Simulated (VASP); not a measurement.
Input:

```xyz
7
Lattice="3.0482 1.7599 5.5521 -3.0482 1.7599 5.5521 0.0000 -3.5198 5.5521" Properties=species:S:1:pos:R:3 pbc="T T T"
Re     0.0000     0.0000     0.0000
Cl     1.1791    -1.7228     9.7879
Cl    -1.1791     1.7228     6.8683
Cl     0.9024     1.8825     9.7879
Cl    -0.9024    -1.8825     6.8683
Cl    -2.0815    -0.1597     9.7879
Cl     2.0815     0.1597     6.8683
```

Calculation: PBEsol GGA, VASP's PBE PAW potentials (set 64) (plane waves; VASP 6.6.1). Run with 300 eV cut-off, 3×3×3 Γ-centred mesh, Gaussian smearing of 0.10 eV, potentials Re Cl.

At this cut-off the stress carries a Pulay error, which pulls relaxed volumes low. The run has a spin-polarised start. Other spin orders were not tried in this run. Unless said otherwise, spin-orbit coupling is left out, though it shifts the bands of the heavy elements here.

Problem. Estimate the cell moment, energy per atom (σ→0), pressure, largest force, band gap (on the k-mesh) with the smallest direct gap where there is one.

Solution. 
| Property | Value |
|---|---|
| band gap (on the k-mesh) | none (metal, semimetal or under 0.01 eV) |
| cell moment | 1.00 μB |
| energy per atom (σ→0) | -4.147 eV/atom |
| pressure | -1.59 GPa |
| largest force | 0.169 eV/Å |

Problem. Give the moment on each site (PAW-sphere projection).

Solution. 
```json
[
 {"site": "Re1", "moment (μB)": "0.77"},
 {"site": "Cl2", "moment (μB)": "0.01"},
 {"site": "Cl3", "moment (μB)": "0.01"},
 {"site": "Cl4", "moment (μB)": "0.01"},
 {"site": "Cl5", "moment (μB)": "0.01"},
 {"site": "Cl6", "moment (μB)": "0.01"},
 {"site": "Cl7", "moment (μB)": "0.01"}
]
```

The absolute energy has meaning only against runs of the same code, potentials and settings.

The structure comes from a computed database's ReCl6 entry (R-3); how it stands against other phases isn't given here. The cell was not relaxed at this level. The k-mesh is coarse (spacing up to 0.42 per Å, 2π included), so the numbers may not be converged in it.
